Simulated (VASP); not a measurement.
# Ca3Pb (L12 type) (Pm-3m) in VASP: single point with PBEsol

Aim: the single point of Ca3Pb (L12 type) with PBEsol.

Program: VASP 6.6.1. These are calculated values, not measurements. Logs are shortened: lines on timing, memory, paths and dates and some standing lists are left out, and cuts for length are marked.

## 1. The cell of the first run

The structure is cubic, space group Pm-3m (No. 221). The conventional cell has a = 4.994 Å, b = 4.994 Å, c = 4.994 Å, α = 90.00°, β = 90.00°, γ = 90.00°. Within 4.6 Å of Pb (site symmetry m-3m) lie 12 Ca at 3.53 Å. Ca (site symmetry 4/mmm) has 4 Pb at 3.53 Å and 8 Ca at 3.53 Å within 4.6 Å.

## 2. Single point, PBEsol

The input, POSCAR:

```
Ca3Pb
1.0
    4.9940652626      0.0000000000      0.0000000000
    0.0000000000      4.9940652626      0.0000000000
    0.0000000000      0.0000000000      4.9940652626
Pb Ca
1 3
Direct
    0.0000000000      0.0000000000      0.0000000000
    0.0000000000      0.5000000000      0.5000000000
    0.5000000000      0.0000000000      0.5000000000
    0.5000000000      0.5000000000      0.0000000000
```

The input, INCAR.step1:

```
PREC = Accurate
ENCUT = 520
EDIFF = 1E-6
ISMEAR = -1
SIGMA = 0.05
LREAL = False
LASPH = True
NELM = 60
ALGO = Normal
ISIF = 2
LWAVE = False
LCHARG = True
GGA = PS
NBANDS = 30
```

The input, KPOINTS.step1:

```
Automatic mesh
0
Gamma
  7 7 7
```

The input, INCAR.step2:

```
PREC = Accurate
ENCUT = 520
EDIFF = 1E-6
ISMEAR = -5
SIGMA = 0.05
LREAL = False
LASPH = True
NELM = 60
ALGO = Normal
ISIF = 2
LWAVE = False
LCHARG = False
GGA = PS
LORBIT = 11
NEDOS = 2001
ICHARG = 11
```

The input, KPOINTS.step2:

```
Automatic mesh
0
Gamma
  11 11 11
```

Potentials or basis: VASP PAW PBE potentials, release 64 (Pb_d, Ca_sv).

Command:

```sh
$ cat potpaw_PBE.64/Pb_d/POTCAR potpaw_PBE.64/Ca_sv/POTCAR > POTCAR
$ cp INCAR.step1 INCAR
$ cp KPOINTS.step1 KPOINTS
$ mpirun -np 1 vasp_std > vasp.out
$ cp INCAR.step2 INCAR
$ cp KPOINTS.step2 KPOINTS
$ mpirun -np 1 vasp_std > vasp.out
```

OUTCAR:

```text
PREC = Accurate
   ENCUT = 520
   EDIFF = 1E-6
   ISMEAR = -5
   LREAL = False
   LASPH = True
   NELM = 60
   ISIF = 2
   GGA = PS
   LORBIT = 11
   ICHARG = 11

 ion  position               nearest neighbor table
   1  0.000  0.000  0.000-   2 3.53   3 3.53   4 3.53   2 3.53   3 3.53   2 3.53   4 3.53   2 3.53
                             3 3.53   4 3.53   3 3.53   4 3.53
   2  0.000  0.500  0.500-   1 3.53   1 3.53   1 3.53   1 3.53
   3  0.500  0.000  0.500-   1 3.53   1 3.53   1 3.53   1 3.53
   4  0.500  0.500  0.000-   1 3.53   1 3.53   1 3.53   1 3.53

  LATTYP: Found a simple cubic cell.
 ALAT       =     4.9940652626

  Lattice vectors:

 A1 = (   4.9940652626,   0.0000000000,   0.0000000000)
 A2 = (   0.0000000000,   4.9940652626,   0.0000000000)
 A3 = (   0.0000000000,   0.0000000000,   4.9940652626)

Analysis of symmetry for initial positions (statically):
=====================================================================
 Subroutine PRICEL returns:
 Original cell was already a primitive cell.

 Routine SETGRP: Setting up the symmetry group for a
 simple cubic supercell.

 Subroutine GETGRP returns: Found 48 space group operations
 (whereof 48 operations were pure point group operations)
 out of a pool of 48 trial point group operations.

The static configuration has the point symmetry O_h .

Analysis of symmetry for dynamics (positions and initial velocities):
=====================================================================
 Subroutine PRICEL returns:
 Original cell was already a primitive cell.

 Routine SETGRP: Setting up the symmetry group for a
 simple cubic supercell.

 Subroutine GETGRP returns: Found 48 space group operations
 (whereof 48 operations were pure point group operations)
 out of a pool of 48 trial point group operations.

The dynamic configuration has the point symmetry O_h .

 Subroutine INISYM returns: Found 48 space group operations
 (whereof 48 operations are pure point group operations),
 and found     1 'primitive' translations

----------------------------------------------------------------------------------------

                                     Primitive cell

  volume of cell :     124.5554

  direct lattice vectors                    reciprocal lattice vectors
     4.994065263  0.000000000  0.000000000     0.200237672  0.000000000  0.000000000
     0.000000000  4.994065263  0.000000000     0.000000000  0.200237672  0.000000000
     0.000000000  0.000000000  4.994065263     0.000000000  0.000000000  0.200237672

  length of vectors
     4.994065263  4.994065263  4.994065263     0.200237672  0.200237672  0.200237672

  position of ions in fractional coordinates (direct lattice)
     0.000000000  0.000000000  0.000000000
     0.000000000  0.500000000  0.500000000
     0.500000000  0.000000000  0.500000000
     0.500000000  0.500000000  0.000000000

  ion indices of the primitive-cell ions
   primitive index   ion index
                 1           1
                 2           2
                 3           3
                 4           4

----------------------------------------------------------------------------------------

 KPOINTS: Automatic mesh

Automatic generation of k-mesh.
 Grid dimensions read from file:
 generate k-points for:   11   11   11

 Generating k-lattice:

  Cartesian coordinates                     Fractional coordinates (reciprocal lattice)
     0.018203425  0.000000000  0.000000000     0.090909091  0.000000000  0.000000000
     0.000000000  0.018203425  0.000000000     0.000000000  0.090909091  0.000000000
     0.000000000  0.000000000  0.018203425     0.000000000  0.000000000  0.090909091

  Length of vectors
     0.018203425  0.018203425  0.018203425

  Shift w.r.t. Gamma in fractional coordinates (k-lattice)
     0.000000000  0.000000000  0.000000000

 TETIRR: Found    651 inequivalent tetrahedra from     7986

 Subroutine IBZKPT returns following result:
 ===========================================

 Found     56 irreducible k-points:

 Following reciprocal coordinates:
            Coordinates               Weight
  0.000000  0.000000  0.000000      1.000000
  0.090909  0.000000  0.000000      6.000000
  0.181818  0.000000  0.000000      6.000000
  0.272727  0.000000  0.000000      6.000000
  0.363636  0.000000  0.000000      6.000000
  0.454545  0.000000  0.000000      6.000000
[... 16 lines left out ...]
  0.181818  0.090909  0.090909     24.000000
  0.272727  0.090909  0.090909     24.000000
 [... further k-points ...]
   k-points           NKPTS =     56   k-points in BZ     NKDIM =     56   number of bands    NBANDS=     26
   number of dos      NEDOS =   2001   number of ions     NIONS =      4
   total plane-waves  NPLWV =  64000
   dimension x,y,z NGX =    40 NGY =   40 NGZ =   40
   dimension x,y,z NGXF=    80 NGYF=   80 NGZF=   80
   ions per type =               1   3
   NGX,Y,Z   is equivalent  to a cutoff of  13.32, 13.32, 13.32 a.u.
   NGXF,Y,Z  is equivalent  to a cutoff of  26.63, 26.63, 26.63 a.u.
 SYSTEM =  unknown system
   PREC   = accura    normal or accurate (medium, high low for compatibility)
   ISTART =      0    job   : 0-new  1-cont  2-samecut
   ICHARG =     11    charge: 1-file 2-atom 10-const
   ISPIN  =      1    spin polarized calculation?
   LNONCOLLINEAR =      F non collinear calculations
   LSORBIT =      F    spin-orbit coupling
   LASPH  =      T    aspherical Exc in radial PAW
   ENCUT  =  520.0 eV  38.22 Ry    6.18 a.u.   9.29  9.29  9.29*2*pi/ulx,y,z
   NELM   =     60;   NELMIN=  2; NELMDL=  0     # of ELM steps
   EDIFF  = 0.1E-05   stopping-criterion for ELM
   LREAL  =      F    real-space projection
   EDIFFG = 0.1E-04   stopping-criterion for IOM
   NSW    =      0    number of steps for IOM
   IBRION =     -1    ionic relax: 0-MD 1-quasi-New 2-CG
   NFREE  =      0    steps in history (QN), initial steepest desc. (CG)
   ISIF   =      2    stress and relaxation
   ISYM   =      2    0-nonsym 1-usesym 2-fastsym
   POTIM  = 0.5000    time-step for ionic-motion
   TEBEG  =    0.0;   TEEND  =   0.0 temperature during run
   PSTRESS=    0.0 pullay stress
   NELECT =      44.0000    total number of electrons
   NUPDOWN=      -1.0000    fix difference up-down
   EMIN   =  10.00;   EMAX   =-10.00  energy-range for DOS
   EFERMI =   0.00;   METHOD = LEGACY
   ISMEAR =    -5;   SIGMA  =   0.05  broadening in eV -4-tet -1-fermi 0-gaus
   EFERMI_NEDOS =   21; number of points for ismear=-14 and -15
   IALGO  =     38    algorithm
   IMIX   =      4    mixing-type and parameters
     AMIX     =   0.40;   BMIX     =  1.00
     AMIX_MAG =   1.60;   BMIX_MAG =  1.00
  volume/ion in A,a.u.               =      31.14       210.14
  Fermi-wavevector in a.u.,A,eV,Ry     =   1.157279  2.186941 18.222219  1.339295
  Thomas-Fermi vector in A             =   2.293892
   LORBIT       =     11    0 simple, 1 ext, 2 COOP (PROOUT), +10 PAW based schemes
   GGA     = PS    functional components
   LHFCALC =     F    Hartree Fock is set to
   AEXX    =    0.0000 exact exchange contribution
   IVDW    =     0    specifies the selected vdW correction
   LEPSILON=     F    determine dielectric tensor
   LRPA    =     F    only Hartree local field effects (RPA)
 non-spin polarized calculation
 Fermi weights with tetrahedron method with Bloechl corrections
  energy-cutoff  :      520.00
  volume of cell :      124.56
 maximum number of plane-waves:      3407
 NGX is ok and might be reduce to    40

 number of electron      43.9999997 magnetization

 Free energy of the ion-electron system (eV)
  ---------------------------------------------------
  ext. energy  EPLUGINS =         0.00000000
  ---------------------------------------------------
  free energy    TOTEN  =       -12.06074026 eV

  energy without entropy =      -12.06074026  energy(sigma->0) =      -12.06074026

 E-fermi :   3.6864     XC(G=0):  -9.1464

 val. band max:        3.7715665236   @ k =   0.0000   0.0000   0.0000
 cond. band min:       3.7187445974   @ k =   0.0909   0.0000   0.0000
 fundamental gap:     -0.0528219262
 Fermi energy:         3.6864008865

 k-point     1 :       0.0000    0.0000    0.0000
  band No.  band energies     occupation
      1     -37.3613      2.00000
      2     -37.3078      2.00000
      3     -37.3078      2.00000
      4     -18.5757      2.00000
      5     -18.5757      2.00000
      6     -18.5757      2.00000
[... 18 lines left out ...]
     25       4.9250      0.00000
     26       4.9250      0.00000

 k-point     2 :       0.0909    0.0000    0.0000
  band No.  band energies     occupation
      1     -37.3603      2.00000
      2     -37.3088      2.00000
      3     -37.3078      2.00000
      4     -18.5726      2.00000
      5     -18.5726      2.00000
      6     -18.5710      2.00000
[... 18 lines left out ...]
     25       4.9491      0.00000
     26       4.9884      0.00000

 k-point     3 :       0.1818    0.0000    0.0000
  band No.  band energies     occupation
      1     -37.3575      2.00000
      2     -37.3115      2.00000
      3     -37.3078      2.00000
      4     -18.5639      2.00000
      5     -18.5639      2.00000
      6     -18.5574      2.00000
[... 18 lines left out ...]
     25       5.0979      0.00000
     26       5.1421      0.00000

 k-point     4 :       0.2727    0.0000    0.0000
  band No.  band energies     occupation
      1     -37.3533      2.00000
      2     -37.3157      2.00000
      3     -37.3077      2.00000
      4     -18.5511      2.00000
      5     -18.5511      2.00000
      6     -18.5356      2.00000
[... 18 lines left out ...]
     25       5.3269      0.00000
     26       5.3401      0.00000

 k-point     5 :       0.3636    0.0000    0.0000
  band No.  band energies     occupation
      1     -37.3482      2.00000
      2     -37.3207      2.00000
      3     -37.3077      2.00000
      4     -18.5373      2.00000
      5     -18.5373      2.00000
      6     -18.5070      2.00000
[... 18 lines left out ...]
     25       5.4218      0.00000
     26       5.4964      0.00000

 k-point     6 :       0.4545    0.0000    0.0000
  band No.  band energies     occupation
      1     -37.3441      2.00000
      2     -37.3249      2.00000
      3     -37.3077      2.00000
      4     -18.5276      2.00000
      5     -18.5276      2.00000
      6     -18.4748      2.00000
[... 427 lines left out ...]
 k-point    21 :       0.4545    0.4545    0.0000
  band No.  band energies     occupation
      1     -37.3292      2.00000
      2     -37.3250      2.00000
      3     -37.3220      2.00000
      4     -18.5566      2.00000
      5     -18.5514      2.00000
      6     -18.4528      2.00000
[... 18 lines left out ...]
     25       5.4157      0.00000
     26       6.0109      0.00000

 k-point    22 :       0.0909    0.0909    0.0909
  band No.  band energies     occupation
      1     -37.3584      2.00000
      2     -37.3092      2.00000
      3     -37.3092      2.00000
      4     -18.5786      2.00000
      5     -18.5586      2.00000
      6     -18.5586      2.00000
[... 18 lines left out ...]
     25       5.0784      0.00000
     26       5.0824      0.00000

 k-point    23 :       0.1818    0.0909    0.0909
  band No.  band energies     occupation
      1     -37.3557      2.00000
      2     -37.3119      2.00000
      3     -37.3092      2.00000
      4     -18.5768      2.00000
      5     -18.5503      2.00000
      6     -18.5399      2.00000
[... 18 lines left out ...]
     25       5.1677      0.00000
     26       5.2652      0.00000

 k-point    24 :       0.2727    0.0909    0.0909
  band No.  band energies     occupation
      1     -37.3516      2.00000
      2     -37.3159      2.00000
      3     -37.3091      2.00000
      4     -18.5681      2.00000
      5     -18.5377      2.00000
      6     -18.5177      2.00000
[... 18 lines left out ...]
     25       5.3373      0.00000
     26       5.3890      0.00000

 [... further k-points ...]
[... 5 lines left out ...]
  --------------------------------------------------------------------------------------
  -------------------------------------------------------------------------------------
  Total        0.0581990      0.0581990      0.0581990      0.0000000      0.0000000     -0.0000000
  in kB        0.7486236      0.7486236      0.7486236      0.0000000      0.0000000     -0.0000000
  external PRESSURE =       0.7486236 kB  Pullay stress =       0.0000000 kB

 VOLUME and BASIS-vectors are now :
 -----------------------------------------------------------------------------
  energy-cutoff  :      520.00
  volume of cell :      124.56
      direct lattice vectors                 reciprocal lattice vectors
     4.994065263  0.000000000  0.000000000     0.200237672  0.000000000  0.000000000
     0.000000000  4.994065263  0.000000000     0.000000000  0.200237672  0.000000000
     0.000000000  0.000000000  4.994065263     0.000000000  0.000000000  0.200237672

 POSITION                                       TOTAL-FORCE (eV/Angst)
 -----------------------------------------------------------------------------------
      0.00000      0.00000      0.00000         0.000000      0.000000      0.000000
      0.00000      2.49703      2.49703         0.000000      0.000000      0.000000
      2.49703      0.00000      2.49703         0.000000      0.000000      0.000000
      2.49703      2.49703      0.00000         0.000000      0.000000      0.000000
 -----------------------------------------------------------------------------------
    total drift:                                0.000000      0.000000     -0.000000

  FREE ENERGIE OF THE ION-ELECTRON SYSTEM (eV)
  ---------------------------------------------------
  free  energy   TOTEN  =       -12.0607402641 eV

  energy  without entropy=      -12.0607402641  energy(sigma->0) =      -12.06074026

 total charge

# of ion       s       p       d       tot
------------------------------------------
    1        1.239   1.085   9.766  12.090
    2        2.069   5.838   0.235   8.142
    3        2.069   5.838   0.235   8.142
    4        2.069   5.838   0.235   8.142
--------------------------------------------------
tot          7.445  18.599  10.470  36.515
```

Wall time 4.1 min (1 thread of Oxide Virtual Turin-like, shared host); peak memory 0.3 GiB.

Results:

- Valence electrons inside the program's atomic spheres: Pb 12.09; Ca 8.14

Caveat: the PAW data sets were made with another functional, which shifts forces and pressure a little; spin-orbit coupling is left out, which moves the levels of the heavy elements.
